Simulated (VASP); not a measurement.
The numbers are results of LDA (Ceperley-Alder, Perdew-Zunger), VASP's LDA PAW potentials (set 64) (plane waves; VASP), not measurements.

The input files of a VASP run:

File POSCAR:
```
ZrSi2
1
    1.8417400000    -7.4355700000     0.0000000000
    1.8417400000     7.4355700000     0.0000000000
    0.0000000000     0.0000000000     3.6732500000
Zr Si
2 4
Direct
  0.8940900000   0.1059100000   0.7500000000
  0.1059100000   0.8940900000   0.2500000000
  0.4485400000   0.5514600000   0.2500000000
  0.5514600000   0.4485400000   0.7500000000
  0.2502500000   0.7497500000   0.7500000000
  0.7497500000   0.2502500000   0.2500000000
```

KPOINTS:
```
Automatic mesh
0
Gamma
7 7 7
0 0 0
```

INCAR:
```
ISMEAR = 0   # Gaussian
LREAL = .False.
PREC = Accurate
EDIFF = 1E-6   # SCF stop (eV)
NELM = 100   # most electronic steps
ALGO = Normal   # blocked Davidson
SYSTEM = ZrSi2
LCHARG = .False.
LMAXMIX = 4
LASPH = .True.   # aspherical one-centre terms
SIGMA = 0.1
ENCUT = 300
LWAVE = .False.
ISIF = 2
```

POTCAR, in this order: Zr_sv Si (LDA.64 set). Program: vasp_std.

Output

**OUTCAR**
```
 ion  position               nearest neighbor table
   1  0.894  0.106  0.750-   3 2.72   3 2.72   3 2.72   3 2.72   5 2.82   5 2.82   6 2.83   6 2.83
                             4 2.98   4 2.98   2 3.65   2 3.65
   2  0.106  0.894  0.250-   4 2.72   4 2.72   4 2.72   4 2.72   6 2.82   6 2.82   5 2.83   5 2.83
                             3 2.98   3 2.98   1 3.65   1 3.65
   3  0.449  0.551  0.250-   4 2.39   4 2.39   1 2.72   1 2.72   1 2.72   1 2.72   2 2.98   2 2.98
  LATTYP: Found a base centered orthorhombic cell.
 ALAT       =     3.6834800000
 B/A-ratio  =     4.0372528153
 C/A-ratio  =     0.9972227350
 Subroutine PRICEL returns:
 Original cell was already a primitive cell.
 Subroutine GETGRP returns: Found  8 space group operations
The static configuration has the point symmetry C_2h.
 The point group associated with its full space group is D_2h.
The dynamic configuration has the point symmetry C_2h.
 Subroutine INISYM returns: Found  8 space group operations
 Subroutine IBZKPT returns following result:
 Found     64 irreducible k-points:

 Following reciprocal coordinates:
            Coordinates               Weight
  0.000000  0.000000  0.000000      1.000000
  0.142857 -0.000000  0.000000      4.000000
  0.285714 -0.000000  0.000000      4.000000
  0.428571 -0.000000  0.000000      4.000000
  0.142857  0.142857  0.000000      2.000000
  0.285714  0.142857  0.000000      4.000000
  0.428571  0.142857  0.000000      4.000000
 -0.428571  0.142857  0.000000      4.000000
 -0.285714  0.142857  0.000000      4.000000
 -0.142857  0.142857  0.000000      2.000000
  0.285714  0.285714  0.000000      2.000000
  0.428571  0.285714  0.000000      4.000000
 -0.428571  0.285714  0.000000      4.000000
 -0.285714  0.285714  0.000000      2.000000
  0.428571  0.428571  0.000000      2.000000
 -0.428571  0.428571  0.000000      2.000000
  0.000000  0.000000  0.142857      2.000000
  0.142857 -0.000000  0.142857      8.000000
  0.285714 -0.000000  0.142857      8.000000
  0.428571 -0.000000  0.142857      8.000000
  0.142857  0.142857  0.142857      4.000000
  0.285714  0.142857  0.142857      8.000000
  0.428571  0.142857  0.142857      8.000000
 -0.428571  0.142857  0.142857      8.000000
 -0.285714  0.142857  0.142857      8.000000
 -0.142857  0.142857  0.142857      4.000000
  0.285714  0.285714  0.142857      4.000000
  0.428571  0.285714  0.142857      8.000000
 -0.428571  0.285714  0.142857      8.000000
 -0.285714  0.285714  0.142857      4.000000
  0.428571  0.428571  0.142857      4.000000
 -0.428571  0.428571  0.142857      4.000000
  0.000000  0.000000  0.285714      2.000000
  0.142857 -0.000000  0.285714      8.000000
  0.285714 -0.000000  0.285714      8.000000
  0.428571 -0.000000  0.285714      8.000000
  0.142857  0.142857  0.285714      4.000000
  0.285714  0.142857  0.285714      8.000000
  0.428571  0.142857  0.285714      8.000000
 -0.428571  0.142857  0.285714      8.000000
   k-points           NKPTS =     64   k-points in BZ     NKDIM =     64   number of bands    NBANDS=     24
   number of dos      NEDOS =    301   number of ions     NIONS =      6
   total plane-waves  NPLWV =  55296
   dimension x,y,z NGX =    48 NGY =   48 NGZ =   24
   dimension x,y,z NGXF=    96 NGYF=   96 NGZF=   48
   ions per type =               2   4
   PREC   = accura    normal or accurate (medium, high low for compatibility)
   ISTART =      0    job   : 0-new  1-cont  2-samecut
   ICHARG =      2    charge: 1-file 2-atom 10-const
   ISPIN  =      1    spin polarized calculation?
   LNONCOLLINEAR =      F non collinear calculations
   LSORBIT =      F    spin-orbit coupling
   INIWAV =      1    electr: 0-lowe 1-rand  2-diag
...
```

OSZICAR:
```
       N       E                     dE             d eps       ncg     rms          rms(c)
DAV:   1     0.183008569633E+03    0.18301E+03   -0.14976E+04  3176   0.103E+03
DAV:   2    -0.311333923640E+02   -0.21414E+03   -0.21146E+03  3688   0.295E+02
DAV:   3    -0.480580232792E+02   -0.16925E+02   -0.16829E+02  5760   0.598E+01
DAV:   4    -0.485756116010E+02   -0.51759E+00   -0.51714E+00  3888   0.116E+01
DAV:   5    -0.485946156689E+02   -0.19004E-01   -0.19003E-01  5016   0.181E+00    0.235E+01
DAV:   6    -0.470007154597E+02    0.15939E+01   -0.70367E+00  3832   0.129E+01    0.966E+00
DAV:   7    -0.469168545468E+02    0.83861E-01   -0.67647E-01  4952   0.387E+00    0.310E+00
DAV:   8    -0.468989952756E+02    0.17859E-01   -0.71500E-02  3864   0.152E+00    0.719E-01
DAV:   9    -0.468982606317E+02    0.73464E-03   -0.62377E-03  4688   0.482E-01    0.221E-01
DAV:  10    -0.468981787277E+02    0.81904E-04   -0.61922E-04  4080   0.153E-01    0.833E-02
DAV:  11    -0.468981679917E+02    0.10736E-04   -0.10424E-04  4600   0.795E-02    0.160E-02
DAV:  12    -0.468981671754E+02    0.81625E-06   -0.99223E-06  4096   0.199E-02
   1 F= -.46898167E+02 E0= -.46896441E+02  d E =-.345164E-02
```

OUTCAR:
```
------------------------ aborting loop because EDIFF is reached ----------------------------------------
  FORCE on cell =-STRESS in cart. coord.  units (eV):
  Direction    XX          YY          ZZ          XY          YZ          ZX
  --------------------------------------------------------------------------------------
  Total       -3.4061937     -3.5874297     -3.4600536      0.0000000     -0.0000000      0.0000000
  in kB      -54.2446427    -57.1308793    -55.1023780      0.0000000     -0.0000000      0.0000000
  external PRESSURE =     -55.4926333 kB  Pullay stress =       0.0000000 kB
  volume of cell :      100.61
      direct lattice vectors                 reciprocal lattice vectors
     1.841740000 -7.435570000  0.000000000     0.271482403 -0.067244340  0.000000000
     1.841740000  7.435570000  0.000000000     0.271482403  0.067244340  0.000000000
     0.000000000  0.000000000  3.673250000     0.000000000  0.000000000  0.272238481
 POSITION                                       TOTAL-FORCE (eV/Angst)
 -----------------------------------------------------------------------------------
      1.84174     -5.86057      2.75494         0.000000     -0.013632      0.000000
      1.84174      5.86057      0.91831         0.000000      0.013632     -0.000000
      1.84174      0.76527      0.91831         0.000000      0.146623     -0.000000
      1.84174     -0.76527      2.75494         0.000000     -0.146623      0.000000
      1.84174      3.71407      2.75494         0.000000      0.021594     -0.000000
      1.84174     -3.71407      0.91831         0.000000     -0.021594      0.000000
 -----------------------------------------------------------------------------------
    total drift:                                0.000000     -0.000000      0.000000
  FREE ENERGIE OF THE ION-ELECTRON SYSTEM (eV)
  ---------------------------------------------------
  free  energy   TOTEN  =       -46.8981671754 eV

  energy  without entropy=      -46.8947155310  energy(sigma->0) =      -46.89644135
```
(Selected blocks of OUTCAR.)

At this cut-off the stress carries a Pulay error, which pulls relaxed volumes low.

The structure comes from a computed database's ZrSi2 entry (Cmcm). The cell was not relaxed at this level. The run is one of a series of settings (GGA removed, POTCAR Zr_sv Si (LDA.64 set) against the base run), some of them coarse on purpose.
